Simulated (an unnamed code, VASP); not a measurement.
**Cross-check of InGaP2 between VASP and the unnamed code**

One calculation is typed for both programs; each brings its own data sets. How far apart do they land? The cell is taken from a series of runs on this material, whose earlier steps may have relaxed, scaled, displaced or heated it; both programs get it as it stands.

Program: the unnamed code. Level of theory: plane waves, with VASP 6.6.1 beside it; PBEsol. Results are calculated unless marked as measured.

**1. The starting structure**

It takes space group Ima2 (No. 46, orthorhombic). Conventional cell: a = 8.004 Å, b = 8.004 Å, c = 11.319 Å, α = 90.00°, β = 90.00°, γ = 90.00°. Nearest to In lie 4 P at 2.45 Å. In has 4 P at 2.45 Å nearest. Nearest to Ga lie 4 P at 2.45 Å. Nearest to P lie 3 Ga at 2.45 Å and 1 In at 2.45 Å. Nearest to P lie 2 In at 2.45 Å and 2 Ga at 2.45 Å. Farther neighbours are not listed.

Coordinates:

```
In Ga P
1.0
     0.00000    5.65950    5.65950
     5.65950    0.00000    5.65950
     5.65950    5.65950    0.00000
In Ga P
4 4 8
Direct
  0.00000 0.00000 0.00000
  0.00000 0.00000 0.50000
  0.00000 0.50000 0.00000
  0.50000 0.00000 0.50000
  0.00000 0.50000 0.50000
  0.50000 0.00000 0.00000
  0.50000 0.50000 0.00000
  0.50000 0.50000 0.50000
  0.37500 0.37500 0.37500
  0.37500 0.37500 0.87500
  0.37500 0.87500 0.37500
  0.37500 0.87500 0.87500
  0.87500 0.37500 0.37500
  0.87500 0.37500 0.87500
  0.87500 0.87500 0.37500
  0.87500 0.87500 0.87500
```

**2. VASP: relaxation of cell and atoms, PBEsol**

The relaxed volume is the usual yardstick between codes: in a stiff, nearly cubic crystal its relative difference is about their pressure difference at one cell divided by the bulk modulus.

Lines of VASP's logs that name or quote its potential files are left out.

INCAR reads:

```
SYSTEM = InGaP2
PREC = Accurate
ENCUT = 500
EDIFF = 1E-07
NELM = 120
ISMEAR = -1
SIGMA = 0.02
LREAL = .FALSE.
ALGO = Normal
GGA = PS
NBANDS = 89
LORBIT = 11
LWAVE = .FALSE.
LCHARG = .FALSE.
ISIF = 3
IBRION = 2
NSW = 80
EDIFFG = -0.005
LASPH = .TRUE.
GGA_COMPAT = .FALSE.
NELMIN = 4
EFERMI = MIDGAP
KPAR = 4
```

POSCAR reads:

```
InGaP2
1.0
    0.0000000000      5.6595000000      5.6595000000
    5.6595000000      0.0000000000      5.6595000000
    5.6595000000      5.6595000000      0.0000000000
In Ga P
4 4 8
Direct
    0.0000000000      0.0000000000      0.0000000000
    0.0000000000      0.0000000000      0.5000000000
    0.0000000000      0.5000000000      0.0000000000
    0.5000000000      0.0000000000      0.5000000000
    0.0000000000      0.5000000000      0.5000000000
    0.5000000000      0.0000000000      0.0000000000
    0.5000000000      0.5000000000      0.0000000000
    0.5000000000      0.5000000000      0.5000000000
    0.3750000000      0.3750000000      0.3750000000
    0.3750000000      0.3750000000      0.8750000000
    0.3750000000      0.8750000000      0.3750000000
    0.3750000000      0.8750000000      0.8750000000
    0.8750000000      0.3750000000      0.3750000000
    0.8750000000      0.3750000000      0.8750000000
    0.8750000000      0.8750000000      0.3750000000
    0.8750000000      0.8750000000      0.8750000000
```

KPOINTS reads:

```
Automatic mesh
0
Gamma
4 4 4
0 0 0
```

Potentials, in the order of the species: In_d, Ga_d and P (PBE family, release 64).

Command:

```sh
mpirun -np 4 vasp_std
```

Numbers of over 12 decimals in the logs are rounded to 6 here.

The log of the run:

```text
[banner, memory and clock lines left out]
running    4 mpi-ranks, on    1 nodes
 distrk:  each k-point on    1 cores,    4 groups
 distr:  one band on    1 cores,    1 groups

 POSCAR found type information on POSCAR InGaP
 POSCAR found :  3 types and      16 ions
|                                                                             |
|               ----> ADVICE to this user running VASP <----                  |
|                                                                             |
|     You enforced a specific xc type in the INCAR file but a different       |
|     [... a line on the potential file left out ...]
|     I HOPE YOU KNOW WHAT YOU ARE DOING!                                     |
|                                                                             |

 LDA part: xc-table for (Slater+PW92), standard interpolation
 POSCAR, INCAR and KPOINTS ok, starting setup
 FFT: planning ... GRIDC
 FFT: planning ... GRID_SOFT
 FFT: planning ... GRID
 WAVECAR not read
 entering main loop
       N       E                     dE             d eps       ncg     rms          rms(c)
DAV:   1     0.157386947068E+04    0.15739E+04   -0.59526E+04  3414   0.209E+03
DAV:   2     0.263578140651E+03   -0.13103E+04   -0.12575E+04  3252   0.616E+02
DAV:   3    -0.445962088309E+02   -0.30817E+03   -0.28854E+03  3579   0.241E+02
DAV:   4    -0.763525000485E+02   -0.31756E+02   -0.31165E+02  4091   0.728E+01
DAV:   5    -0.778797201275E+02   -0.15272E+01   -0.15172E+01  4647   0.173E+01    0.163E+01
DAV:   6    -0.754348303358E+02    0.24449E+01   -0.50143E+00  4694   0.187E+01    0.820E+00
DAV:   7    -0.751831652345E+02    0.25167E+00   -0.23997E+00  4944   0.590E+00    0.295E+00
DAV:   8    -0.751640209314E+02    0.19144E-01   -0.40538E-01  4439   0.443E+00    0.105E+00
DAV:   9    -0.751591690427E+02    0.48519E-02   -0.33404E-02  4184   0.179E+00    0.671E-01
DAV:  10    -0.751591823372E+02   -0.13295E-04   -0.90923E-03  4638   0.794E-01    0.374E-01
DAV:  11    -0.751595365512E+02   -0.35421E-03   -0.25073E-03  3896   0.685E-01    0.608E-02
DAV:  12    -0.751595977850E+02   -0.61234E-04   -0.99704E-04  4864   0.225E-01    0.755E-02
DAV:  13    -0.751596132677E+02   -0.15483E-04   -0.22336E-04  4640   0.946E-02    0.468E-02
DAV:  14    -0.751596150693E+02   -0.18016E-05   -0.38400E-05  4296   0.623E-02    0.105E-02
DAV:  15    -0.751596177045E+02   -0.26352E-05   -0.15456E-05  3992   0.423E-02    0.215E-02
DAV:  16    -0.751596179039E+02   -0.19948E-06   -0.57765E-06  3904   0.133E-02    0.410E-03
DAV:  17    -0.751596180169E+02   -0.11297E-06   -0.10263E-06  3248   0.111E-02    0.302E-03
DAV:  18    -0.751596179475E+02    0.69380E-07   -0.21785E-07  2456   0.282E-03
   1 F= -.75159618E+02 E0= -.75159618E+02  d E =-.751596E+02
[... from here on, the cycles between the ionic steps are left out ...]
   2 F= -.75699699E+02 E0= -.75699699E+02  d E =-.540081E+00
   3 F= -.75741500E+02 E0= -.75741500E+02  d E =-.581882E+00
   4 F= -.75799472E+02 E0= -.75799472E+02  d E =-.579717E-01
   5 F= -.75808989E+02 E0= -.75808989E+02  d E =-.674893E-01
   6 F= -.75812337E+02 E0= -.75812337E+02  d E =-.334800E-02
   7 F= -.75812733E+02 E0= -.75812733E+02  d E =-.374386E-02
   8 F= -.75812914E+02 E0= -.75812914E+02  d E =-.181127E-03
   9 F= -.75812915E+02 E0= -.75812915E+02  d E =-.182243E-03
  10 F= -.75812953E+02 E0= -.75812953E+02  d E =-.373678E-04
  11 F= -.75812953E+02 E0= -.75812953E+02  d E =-.375723E-04
 curvature:  -0.65 expect dE=-0.389E-05 dE for cont linesearch -0.100E-07
 trial: gam= 0.08818 g(F)=  0.541E-05 g(S)=  0.609E-06 ort = 0.115E-05 (trialstep = 0.112E+01)
 search vector abs. value=  0.689E-05
 bond charge predicted
       N       E                     dE             d eps       ncg     rms          rms(c)
DAV:   1    -0.758129579654E+02   -0.50627E-05   -0.75086E-04  3454   0.824E-02    0.155E-02
DAV:   2    -0.758129592626E+02   -0.12972E-05   -0.44578E-05  4839   0.364E-02    0.810E-03
DAV:   3    -0.758129582607E+02    0.10019E-05   -0.19689E-06  4856   0.858E-03    0.441E-03
DAV:   4    -0.758129579314E+02    0.32933E-06   -0.44512E-07  3260   0.495E-03    0.882E-04
DAV:   5    -0.758129579581E+02   -0.26732E-07   -0.29563E-07  2667   0.336E-03
  12 F= -.75812958E+02 E0= -.75812958E+02  d E =-.512192E-05
 trial-energy change:   -0.000005  1 .order   -0.000005   -0.000007   -0.000003
 step:   2.2063(harm=  2.2063)  dis= 0.00042  next Energy=   -75.812960 (dE=-0.676E-05)
 reached required accuracy - stopping structural energy minimisation
```

Hardware: 4 MPI ranks of AMD EPYC 7R43 (Zen 3), shared host.

From OUTCAR (step 2):

```text
ion  position               nearest neighbor table
   1  0.000  0.000  0.000-  12 2.45  14 2.45  15 2.45  16 2.45   2 4.00   3 4.00   2 4.00   4 4.00
                             3 4.00   4 4.00
   2  0.000  0.000  0.500-  11 2.45  13 2.45  15 2.45  16 2.45   1 4.00   4 4.00   1 4.00   3 4.00
                             3 4.00   4 4.00
   3  0.000  0.500  0.000-  10 2.45  13 2.45  14 2.45  16 2.45   1 4.00   2 4.00   1 4.00   2 4.00

  LATTYP: Found a face centered cubic cell.
 ALAT       =    11.3190000000

 Subroutine GETGRP returns: Found  4 space group operations
 (whereof  2 operations were pure point group operations)

The static configuration has the point symmetry C_2 .
 The point group associated with its full space group is C_2v.

 Found     18 irreducible k-points:

   k-points           NKPTS =     18   k-points in BZ     NKDIM =     18   number of bands    NBANDS=     89

   dimension x,y,z NGX =    60 NGY =   60 NGZ =   60
   dimension x,y,z NGXF=   120 NGYF=  120 NGZF=  120

   ENCUT  =  500.0 eV  36.75 Ry    6.06 a.u.  14.59 14.59 14.59*2*pi/ulx,y,z

   NELECT =     144.0000    total number of electrons

 k-points in reciprocal lattice and weights: Automatic mesh
   0.00000000  0.00000000  0.00000000       0.016
   0.25000000  0.00000000  0.00000000       0.062
   0.00000000  0.00000000  0.25000000       0.062
   0.50000000  0.00000000  0.00000000       0.031
   0.00000000  0.00000000  0.50000000       0.031
   0.25000000  0.25000000  0.00000000       0.031
   0.00000000  0.25000000  0.25000000       0.062
   0.50000000  0.25000000  0.00000000       0.062
   0.00000000  0.50000000  0.25000000       0.125
[...]
-0.25000000  0.50000000  0.25000000       0.062
   0.25000000 -0.25000000  0.50000000       0.031

 average (electrostatic) potential at core
       1 -95.6326       2 -95.6326       3 -95.6702       4 -95.6702       5 -64.9519
       6 -64.9519       7 -65.0059       8 -65.0059       9 -83.2106      10 -83.2106
      11 -83.0312      12 -83.0312      13 -83.0312      14 -83.0312      15 -82.8438
      16 -82.8438

 E-fermi :   5.3125

 k-point     1 :       0.0000    0.0000    0.0000
  band No.  band energies     occupation
    ...
     68       4.0212      2.00000
     69       4.0809      2.00000
     70       4.8426      2.00000
     71       4.9142      2.00000
     72       4.9310      2.00000
     73       5.6939      0.00000
     74       6.0466      0.00000
     75       6.2596      0.00000
     76       6.3436      0.00000
     77       6.3924      0.00000
    ...

 k-point     2 :       0.2500    0.0000    0.0000
  band No.  band energies     occupation
    ...
     68       3.6413      2.00000
     69       3.9753      2.00000
     70       4.0102      2.00000
     71       4.7218      2.00000
     72       4.7329      2.00000
     73       6.1805      0.00000
     74       6.6248      0.00000
     75       6.7227      0.00000
     76       6.7352      0.00000
     77       6.8640      0.00000
    ...

 k-point     3 :       0.0000    0.0000    0.2500
  band No.  band energies     occupation
    ...
     68       3.6284      2.00000
     69       3.9723      2.00000
     70       4.0640      2.00000
     71       4.6715      2.00000
     72       4.7325      2.00000
     73       6.2993      0.00000
     74       6.5193      0.00000
     75       6.7181      0.00000
     76       6.7988      0.00000
     77       6.8876      0.00000
    ...

  Total        0.0071604      0.0071604     -0.0008378     -0.0021844      0.0000000      0.0000000
  in kB        0.0316277      0.0316277     -0.0037005     -0.0096486      0.0000000      0.0000000
  external PRESSURE =       0.0198516 kB  Pullay stress =       0.0000000 kB

  energy-cutoff  :      500.00
  volume of cell :      362.72
      direct lattice vectors                 reciprocal lattice vectors
    -0.004182679  5.664517583  5.652256566    -0.088203641  0.088203641  0.088460245
     5.664517583 -0.004182679  5.652256566     0.088203641 -0.088203641  0.088460245
     5.660334904  5.660334904  0.000000000     0.088333996  0.088333996 -0.088460245

 POSITION                                       TOTAL-FORCE (eV/Angst)
 -----------------------------------------------------------------------------------
      5.66033      5.66033      0.00839        -0.000000     -0.000000      0.001127
      2.83017      2.83017      0.00839        -0.000000     -0.000000      0.001127
      2.82661      0.00355      2.82601         0.000649     -0.000649      0.002157
      2.83372      5.65678      2.82601        -0.000649      0.000649      0.002157
      5.65801      8.49283      8.47634         0.000406     -0.000406     -0.002045
      5.66266      2.82784      8.47634        -0.000406      0.000406     -0.002045
      8.49050      8.49050      5.65463         0.000000      0.000000      0.000330
      5.66033      5.66033      5.65463         0.000000      0.000000      0.000330
      4.30163      4.18887      4.29386         0.000093     -0.000093     -0.000701
      7.01904      7.13180      4.29386        -0.000093      0.000093     -0.000701
      6.95801      4.24307      7.06583         0.000782      0.000239     -0.000778
      9.90776      7.19283      7.06583        -0.000239     -0.000782     -0.000778
      4.36266      7.07760      7.06583        -0.000782     -0.000239     -0.000778
      7.07324      9.78818      7.06583         0.000239      0.000782     -0.000778
      7.01167      7.13917      9.82717        -0.001763      0.001763      0.000688
      9.96934      9.84184      9.82717         0.001763     -0.001763      0.000688
 -----------------------------------------------------------------------------------
    total drift:                               -0.000001     -0.000001      0.000898

  FREE ENERGIE OF THE ION-ELECTRON SYSTEM (eV)
  ---------------------------------------------------
  free  energy   TOTEN  =       -75.8129579581 eV

  energy  without entropy=      -75.8129579579  energy(sigma->0) =      -75.81295796

 reached required accuracy - stopping structural energy minimisation

 total charge
# of ion       s       p       d       tot
------------------------------------------
    1        0.835   0.828   9.905  11.567
    2        0.835   0.828   9.905  11.567
    3        0.834   0.812   9.901  11.547
    4        0.834   0.812   9.901  11.547
    5        0.861   0.810  10.010  11.681
    6        0.861   0.810  10.010  11.681
    7        0.861   0.786  10.004  11.650
    8        0.861   0.786  10.004  11.650
    9        1.025   1.463   0.000   2.488
   10        1.025   1.463   0.000   2.488
   11        1.024   1.490   0.000   2.514
   12        1.024   1.490   0.000   2.514
   13        1.024   1.490   0.000   2.514
   14        1.024   1.490   0.000   2.514
   15        1.023   1.515   0.000   2.538
   16        1.023   1.515   0.000   2.538
--------------------------------------------------
tot         14.971  18.387  79.639 112.997

[... 3 further parts left out ...]
```

The run keeps the 4 symmetry operations of its start, so it cannot find a distortion of lower symmetry.

(Continued in part 2 of 2.)

[Lines on the potential files, build, host, timing and source positions are cut from VASP's logs without a mark.]

[Logs are printed without paths, hosts, clocks, repeated set-up lines and the standing remarks that a program may print on its own settings, such as how far it seeks lower states.]

[Hosts, paths, dates, database ids (printed as entryN), source tags and the programs' standing remarks are cut or masked in the printed files.]

[VASP runs that did not converge can be left out without a line of their own.]
